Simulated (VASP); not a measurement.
Input of a VASP 6.6.1 run:

File INCAR:

```
SYSTEM = CdS
PREC = Accurate
ENCUT = 520
EDIFF = 1E-6
ISMEAR = -1
SIGMA = 0.1
LREAL = .FALSE.
LASPH = .TRUE.
NELM = 80
ALGO = Normal
ISIF = 2
LWAVE = .FALSE.
LCHARG = .FALSE.
GGA = PE
NBANDS = 16
```

File KPOINTS:

```
regular mesh
0
G
  13 13 13
  0 0 0
```

File POSCAR:

```
CdS
1.0
    0.0000000000      2.7474169604      2.7474169604
    2.7474169604      0.0000000000      2.7474169604
    2.7474169604      2.7474169604      0.0000000000
Cd S
1 1
Direct
    0.0000000000      0.0000000000      0.0000000000
    0.5000000000      0.5000000000      0.5000000000
```

Potentials or basis: VASP PAW PBE potentials, release 64 (Cd, S).

Run with:

```bash
$ cat potpaw_PBE.64/Cd/POTCAR potpaw_PBE.64/S/POTCAR > POTCAR
$ mpirun -np 1 vasp_std > vasp.out
```

(1) Predict the band gap on the k mesh.

(2) Predict the pressure.

Results:

(1) 0.33 eV, indirect (least direct gap 1.57 eV).

(2) 0.4 GPa.

Caveat: an odd mesh through Γ misses points on the zone boundary, where band edges often lie.

The PBE single point behind this (2 atoms in its input) took 54 s of wall time on one MPI rank of AMD EPYC 7R43 (Zen 3). The host was shared, so the time is rough.
